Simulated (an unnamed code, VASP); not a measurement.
# H24C176N (C(110) slab, H on the bottom face, stepped) in two plane-wave programs, part 2 of 2

Aim: how closely do two programs agree when they are given the same cell, functional and k mesh? Of the first pair: The structure shown is the start of the unnamed-code relaxation below; VASP solves that cell, so the two are compared at the walk's first step.

VASP 6.6.1 and the unnamed code.

So far. Step 4 (Comparison): The forces differ by 11 meV/Å r.m.s., which is 2.1 % of the r.m.s. force of 0.513 eV/Å (both taken over all components). Where the cell holds vacuum, a pressure given here is an average over it and none of the material. Step 5 (unnamed code: relaxation, PBE with D3(BJ)): This is the run of step 2 again, met here at its other cell.

## (6) VASP: single point, PBE with D3(BJ), relaxed atoms in a fixed cell, pair 2

Level of this step: PBE with D3(BJ); plane waves and PAW (C, N, H) (VASP).

The same cell, functional, mesh and smearing now go to VASP, with its own data sets.

The input, INCAR:

```
SYSTEM = H24C176N
PREC = Accurate
ENCUT = 520
EDIFF = 1E-06
NELM = 120
ISMEAR = -1
SIGMA = 0.05
LREAL = Auto
ALGO = Normal
GGA = PE
IVDW = 12
NBANDS = 512
LORBIT = 11
LWAVE = .FALSE.
LCHARG = .FALSE.
ISIF = 2
LASPH = .TRUE.
GGA_COMPAT = .FALSE.
NCORE = 4
```

The input, POSCAR:

```
H24C176N
1.0
   10.0890000000      0.0000000000      0.0000000000
    0.0000000000     10.7010000000      0.0000000000
    0.0000000000      0.0000000000     19.7178600000
C N H
176 1 24
Direct
    0.8719600000      0.1709100000      0.2994300000
    0.0006600000      0.0815200000      0.2984500000
[... 8 atom lines left out ...]
    0.0027900000      0.0014700000      0.6163600000
[... 9 atom lines left out ...]
    0.2498000000      0.0020500000      0.4876200000
[... 2 atom lines left out ...]
    0.2501600000      0.0872600000      0.5503500000
    0.2498400000      0.0081900000      0.6132900000
[... 1 atom line left out ...]
    0.1225900000      0.1799900000      0.6796500000
    0.2506000000      0.1084500000      0.6804500000
    0.2504400000      0.0069500000      0.7296800000
[... 21 atom lines left out ...]
    0.5005500000      0.0010900000      0.4891800000
[... 1 atom line left out ...]
    0.3746800000      0.1693300000      0.5510500000
    0.5000200000      0.0846500000      0.5528900000
    0.4969700000      0.0004500000      0.6160700000
[... 1 atom line left out ...]
    0.3785900000      0.1798400000      0.6793500000
    0.4843300000      0.0767500000      0.6813400000
[... 12 atom lines left out ...]
    0.1266000000      0.5890000000      0.6132200000
    0.1225700000      0.5146500000      0.6798300000
[... 2 atom lines left out ...]
    0.1187600000      0.6297000000      0.7266000000
[... 13 atom lines left out ...]
    0.0166600000      0.7450200000      0.6818900000
[... 10 atom lines left out ...]
    0.7498200000      0.9899200000      0.6239000000
[... 1 atom line left out ...]
    0.6218200000      0.1478200000      0.6796900000
[... 12 atom lines left out ...]
    0.3737800000      0.5884400000      0.6127500000
    0.3790300000      0.5147100000      0.6792900000
[... 1 atom line left out ...]
    0.3868700000      0.6307200000      0.7260900000
[... 8 atom lines left out ...]
    0.1251500000      0.8361700000      0.5509000000
    0.2498500000      0.7539400000      0.5500400000
    0.2505100000      0.6752900000      0.6127400000
    0.1261400000      0.9223900000      0.6128700000
    0.1225500000      0.8477200000      0.6789100000
    0.2500200000      0.7747000000      0.6790400000
    0.2527900000      0.6779600000      0.7302700000
    0.1182600000      0.9598000000      0.7269100000
[... 11 atom lines left out ...]
    0.6212900000      0.5814400000      0.6223100000
[... 8 atom lines left out ...]
    0.5007900000      0.6674900000      0.4891600000
    0.3753900000      0.9188600000      0.4879200000
    0.3746500000      0.8353600000      0.5508000000
    0.5006600000      0.7515000000      0.5527200000
    0.4966000000      0.6679800000      0.6156900000
    0.3736300000      0.9219500000      0.6121900000
    0.4837400000      0.7430700000      0.6818500000
    0.3866200000      0.9602100000      0.7273900000
[... 8 atom lines left out ...]
    0.6252800000      0.8323000000      0.5548000000
[... 1 atom line left out ...]
    0.7498000000      0.6576300000      0.6238800000
    0.6208000000      0.9135600000      0.6218800000
    0.6201600000      0.8166300000      0.6802000000
    0.7490700000      0.7562400000      0.6784600000
    0.3772000000      0.8477000000      0.6773600000
[... 23 atom lines left out ...]
    0.7495700000      0.6925000000      0.2547800000
```

The input, KPOINTS:

```
Automatic mesh
0
Gamma
1 1 1
0 0 0
```

The projector-augmented-wave data sets are C, N and H (PBE family, release 64).

Run with:

```
$ mpirun -np 16 vasp_gam
```

The log of the run:

```text
[... set-up lines as in an earlier step ...]
 entering main loop
       N       E                     dE             d eps       ncg     rms          rms(c)
DAV:   1     0.687095246078E+04    0.68710E+04   -0.40154E+05  1024   0.138E+03
DAV:   2    -0.909154534058E+03   -0.77801E+04   -0.73496E+04  1408   0.342E+02
DAV:   3    -0.169466236741E+04   -0.78551E+03   -0.77407E+03  1288   0.110E+02
DAV:   4    -0.172231025234E+04   -0.27648E+02   -0.27509E+02  1384   0.222E+01
[...]
DAV:  30    -0.165097072076E+04   -0.24820E-05   -0.15780E-07   856   0.392E-04    0.215E-04
DAV:  31    -0.165097072185E+04   -0.10972E-05   -0.72140E-08   848   0.262E-04    0.147E-04
DAV:  32    -0.165097072211E+04   -0.25920E-06   -0.28834E-08   880   0.208E-04
   1 F= -.16808511E+04 E0= -.16808088E+04  d E =-.846709E-01
```

OUTCAR, selected parts (step 6):

```text
  FREE ENERGIE OF THE ION-ELECTRON SYSTEM (eV)
  ---------------------------------------------------
  free  energy   TOTEN  =     -1680.8510988636 eV

  energy  without entropy=    -1680.7664279873  energy(sigma->0) =    -1680.80876343
```

## (7) Differences

Forces on 10 of the 201 atoms, those with the largest forces and the largest differences (eV/Å; atoms numbered as in POSCAR):

```
atom         unnamed x, y, z           VASP x, y, z
  C1    1.179, -3.838, 0.762   1.188, -3.848, 0.746
  C2    -0.521, 3.257, 0.971   -0.532, 3.260, 0.966
 C30   -0.022, 0.039, -0.009   -0.067, 0.038, 0.016
 C59  -0.031, -0.004, -0.007   0.020, -0.002, 0.008
 C60    -2.250, 1.329, 0.499   -2.271, 1.335, 0.496
 C76   1.289, -1.061, -1.929  1.299, -1.065, -1.926
 C91    -0.514, 3.389, 1.327   -0.510, 3.381, 1.321
C134    0.028, -0.010, 0.002  -0.025, -0.020, 0.018
C150    -0.831, 2.327, 0.670   -0.847, 2.323, 0.659
C164    -0.754, 2.433, 1.554   -0.765, 2.434, 1.532
```

The forces differ by 11 meV/Å r.m.s., which is 2.2 % of the r.m.s. force of 0.500 eV/Å (both taken over all components). Where the cell holds vacuum, a pressure given here is an average over it and none of the material.

## (8) What came out

| Quantity | Value |
| --- | --- |
| r.m.s. force difference (single point, PBE with D3(BJ), start cell, pair 1) | 2.1 % of the r.m.s. force |
| r.m.s. force difference (single point, PBE with D3(BJ), relaxed atoms in a fixed cell, pair 2) | 2.2 % of the r.m.s. force |

**Reading.** The r.m.s. force difference is 2.2 % of the r.m.s. force (single point, PBE with D3(BJ), relaxed atoms in a fixed cell, pair 2), within the 3 % picked in this series as the mark of a large difference. Such differences can come from data sets, numerical settings and the points named under the comparisons, not from the functional's error against experiment.

[Lines on the potential files, build, host, timing and source positions are cut from VASP's logs without a mark.]

[Logs are printed without paths, hosts, clocks, repeated set-up lines and the standing remarks that a program may print on its own settings, such as how far it seeks lower states.]

[Hosts, paths, dates, database ids (printed as entryN), source tags and the programs' standing remarks are cut or masked in the printed files.]

[VASP runs that did not converge can be left out without a line of their own.]
